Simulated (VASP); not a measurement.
```
MnAs
1.0
    1.86000    -3.22161     0.00000
    1.86000     3.22161     0.00000
    0.00000     0.00000     5.70000
Mn As
2 2
Direct
  0.00000   0.00000   0.50000
  0.00000   0.00000   0.00000
  0.33333   0.66667   0.25000
  0.66667   0.33333   0.75000
```
Starting moments (μB, in the order of the record's atoms Mn Mn As As): 3.6 3.6 0.0 0.0.

These are PBE GGA, VASP's PBE PAW potentials (set 64) (plane waves; VASP) values and carry that method's errors. Run with 400 eV cut-off, 9×9×5 Γ-centred mesh, Fermi-Dirac smearing of 0.10 eV, potentials Mn_pv As.

The moments were started parallel, and other spin orders were not tried in this run.

Problem. Estimate the cell moment, energy per atom (σ→0), pressure, band gap (on the k-mesh) with the smallest direct gap where there is one.

Solution. 
| Item | Value |
|---|---|
| band gap (on the k-mesh) | none (metal, semimetal or under 0.01 eV) |
| cell moment | 6.24 μB |
| energy per atom (σ→0) | -7.052 eV/atom |
| pressure | -4.61 GPa |

Problem. Give the moment on each site (PAW-sphere projection).

Solution. 
```tsv
site	moment (μB)
Mn1	3.19
Mn2	3.19
As3	-0.13
As4	-0.13
```

The compound is MnAs in the NiAs type structure. The cell was not relaxed at this level. The run is one of a series of settings (ISMEAR = -1 against the base run), some of them coarse on purpose.
